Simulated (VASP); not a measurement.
All values below come from revPBE GGA, VASP's PBE PAW potentials (set 64) (plane waves; VASP 6.6.1).

Input for VASP

INCAR:
```
# general
SYSTEM   = GeO2
PREC     = Accurate
ENCUT    = 400   # plane-wave cut-off (eV)
LREAL    = .FALSE.   # projection in real space or not
LASPH    = .TRUE.   # aspherical one-centre terms

# electronic loop
EDIFF    = 1E-8
NELM     = 100
ALGO     = Normal   # blocked Davidson
LMAXMIX  = 4   # l cut-off of mixed one-centre charges

# smearing
ISMEAR   = 0
SIGMA    = 0.01   # width (eV)

# functional
GGA      = RE

# ions
ISIF     = 2

# output
LWAVE    = .FALSE.
LCHARG   = .FALSE.

# other
LEPSILON = .TRUE.
```

**POSCAR**
```
GeO2
1
    4.5121410000     0.0000000000     0.0000000000
    0.0000000000     4.5121410000     0.0000000000
    0.0000000000     0.0000000000     2.9415190000
Ge O
2 4
Direct
  0.5000000000   0.5000000000   0.5000000000
  0.0000000000   0.0000000000   0.0000000000
  0.6942300000   0.6942300000   0.0000000000
  0.3057700000   0.3057700000   0.0000000000
  0.8057700000   0.1942300000   0.5000000000
  0.1942300000   0.8057700000   0.5000000000
```

### KPOINTS
```
Automatic mesh
0
Gamma
4 4 6
0.5 0.5 0.5
```

POTCAR, in this order: Ge_d O (PBE.64 set). Program: vasp_std.

At this cut-off the stress carries a Pulay error, which pulls relaxed volumes low.

Question: Predict the energy per atom (σ→0), pressure, largest force.

Answer: 
The energy per atom (σ→0) comes out as -6.071 eV/atom and the pressure comes out as -8.74 GPa. The largest force is 0.01031 Ry/bohr.

End of the OSZICAR, from the linear response to an electric field (LEPSILON); the energies in these lines are not the crystal's total energy:
```
...
RMM:   5    -0.694141125831E+00   -0.28615E-02   -0.62408E-04  1120   0.162E-01    0.258E-02
RMM:   6    -0.695414486692E+00   -0.12734E-02   -0.70878E-05  1091   0.569E-02    0.450E-03
RMM:   7    -0.695739029640E+00   -0.32454E-03   -0.59132E-06  1130   0.152E-02    0.203E-03
RMM:   8    -0.695737850920E+00    0.11787E-05   -0.86042E-07  1139   0.488E-03    0.391E-04
RMM:   9    -0.695741726403E+00   -0.38755E-05   -0.40493E-07  1165   0.171E-03    0.843E-05
RMM:  10    -0.695739986791E+00    0.17396E-05   -0.71323E-07  1151   0.907E-04    0.326E-05
RMM:  11    -0.695740573488E+00   -0.58670E-06   -0.27634E-07   951   0.655E-04    0.105E-05
RMM:  12    -0.695740597550E+00   -0.24062E-07   -0.53175E-07   677   0.592E-04    0.216E-06
```

The structure comes from a computed database's GeO2 entry; how it stands against other phases isn't given here. The cell was not relaxed at this level. The run is one of a series of settings (EDIFF = 1E-8, LEPSILON = .TRUE., KPOINTS 4×4×6 Γ-centred mesh shifted by (0.5, 0.5, 0.5) against the base run), some of them coarse on purpose.
